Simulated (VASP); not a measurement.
VASP runs on BeS (space group F-43m) share one base input (PBEsol GGA, plane waves, VASP's PBE PAW potentials (set 64)) and change the settings named in each case.

### POSCAR
```
BeS
3.3701250
  0.0000000000   0.7071067097   0.7071067097
  0.7071067097   0.0000000000   0.7071067097
  0.7071067097   0.7071067097   0.0000000000
Be S
1 1
Cartesian
  0.0000000000   0.0000000000   0.0000000000
  1.0606600645   1.0606600645   1.0606600645
```

### KPOINTS
```
Automatic mesh
0
Gamma
10 10 10
0 0 0
```

INCAR:
```
SYSTEM = BeS
PREC = Accurate; ENCUT = 300; LREAL = F
LASPH = T
EDIFF = 1E-6; NELM = 100; ALGO = Normal
ISMEAR = 0; SIGMA = 0.01
GGA = PS
ISIF = 2
LWAVE = F; LCHARG = F
```

POTCAR, in this order: Be S (PBE.64 set). Program: vasp_std.

```csv
change,E(σ→0) (eV/atom),pressure (GPa),−TS (eV)
base run,-5.2695,4.67,0.0000
"EDIFF = 1E-09, ENCUT = 420, KPOINTS 14×14×14 Γ-centred mesh",-5.2718,4.91,0.0000
"ENCUT = 180, GGA removed, SIGMA = 0.5, KPOINTS 3×3×3 Γ-centred mesh, POTCAR Be S (LDA.64 set)",-5.4011,-4.19,0.0000
"EDIFF = 1E-03, ENCUT = 180, KPOINTS 6×6×6 Γ-centred mesh",-5.2297,-3.87,0.0000
"ENCUT = 210, GGA removed, ISMEAR = 1, SIGMA = 0.272, KPOINTS 4×4×4 Γ-centred mesh, POTCAR Be S (LDA.64 set)",-5.5176,-1.89,0.0007
"EDIFF = 1E-04, ENCUT = 240, KPOINTS 2×2×2 Γ-centred mesh shifted by (0.5, 0.5, 0.5)",-5.2357,3.62,0.0000
"AEXX = 0.2, AGGAC = 0.81, AGGAX = 0.72, ALDAC = 0.19, GGA = B3, HFRCUT = -1, ISYM = 3, LHFCALC = .TRUE., PRECFOCK = Fast, KPOINTS 2×2×2 Γ-centred mesh",-4.6898,19.37,0.0000
"AEXX = 0.25, GGA = PE, HFSCREEN = 0.2, ISYM = 3, LHFCALC = .TRUE., PRECFOCK = Fast, KPOINTS 3×3×3 Γ-centred mesh",-5.5713,7.85,0.0000
```
 Energies of different potentials or functionals have different zeros.  At 300 eV the pressure can carry a Pulay error, and at 180 to 240 eV a larger one, which can turn its sign. Meshes of 2×2×2 to 4×4×4 also shift energy and pressure, so the hybrid and LDA rows don't show the functional's effect alone.

Left out are runs that ran out of time, are held back, or changed the cell or the kind of run, fixed moments of cells without a moment, rows past the twelfth, gaps on odd meshes, pressures of charged cells and columns that move by less than the noise.

The structure comes from a computed database's BeS entry; how it stands against other phases isn't given here. The cell was not relaxed at this level, its lattice was scaled by up to 2.5 %.
